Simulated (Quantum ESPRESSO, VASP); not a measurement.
A VASP calculation is set up with these files.

**INCAR**
```
# general
SYSTEM  = CaSn3
PREC    = Accurate
ENCUT   = 300   # plane-wave cut-off (eV)
LREAL   = .FALSE.   # projection in real space or not
LASPH   = .TRUE.

# electronic loop
EDIFF   = 1E-6   # SCF stop (eV)
NELM    = 100   # most electronic steps
ALGO    = Normal
LMAXMIX = 4   # l cut-off of mixed one-centre charges

# smearing
ISMEAR  = -1   # Fermi-Dirac
SIGMA   = 0.05   # width (eV)

# functional
GGA     = PS   # PBEsol

# ions
IBRION  = 2   # conjugate gradients
NSW     = 50   # most ionic steps
ISIF    = 3   # ions, shape and volume
EDIFFG  = -0.01

# output
LWAVE   = .FALSE.
LCHARG  = .FALSE.
```

File POSCAR:
```
CaSn3
1
    4.7416700000     0.0000000000     0.0000000000
    0.0000000000     4.7416700000     0.0000000000
    0.0000000000     0.0000000000     4.7416700000
Ca Sn
1 3
Direct
  0.0000000000   0.0000000000   0.0000000000
  0.0000000000   0.5000000000   0.5000000000
  0.5000000000   0.0000000000   0.5000000000
  0.5000000000   0.5000000000   0.0000000000
```

**KPOINTS**
```
Automatic
0
G
 5 5 5
```

POTCAR, in this order: Ca_sv Sn_d (PBE.64 set). Program: vasp_std.

### Question
Write an input for Quantum ESPRESSO that does the same calculation.

### Answer
One input that does it (PBEsol, PseudoDojo standard norm-conserving (PBESOL) pseudopotentials):
```
&control
   calculation = 'vc-relax'
   prefix = 'run'
   outdir = './work'
   pseudo_dir = './'
   verbosity = 'high'
/
&system
   ibrav = 1
   celldm(1) = 8.960457673
   nat = 4
   ntyp = 2
   ecutwfc = 75
   occupations = 'smearing'
   smearing = 'fd'
   degauss = 0.0036749
/
&electrons
   conv_thr = 1e-10
/
&ions
/
&cell
/
ATOMIC_SPECIES
Ca    40.0780  Ca.upf
Sn   118.7100  Sn.upf
ATOMIC_POSITIONS angstrom
Ca    0.000000000    0.000000000    0.000000000
Sn    0.000000000    2.370835000    2.370835000
Sn    2.370835000    0.000000000    2.370835000
Sn    2.370835000    2.370835000    0.000000000
K_POINTS automatic
5 5 5  0 0 0
```
Both are inputs of real runs that ended normally. What can't carry over is the choice of potentials or basis and its cut-off, and each code's defaults.

The structure comes from a computed database's CaSn3 entry (Pm-3m); how it stands against other phases isn't given here.
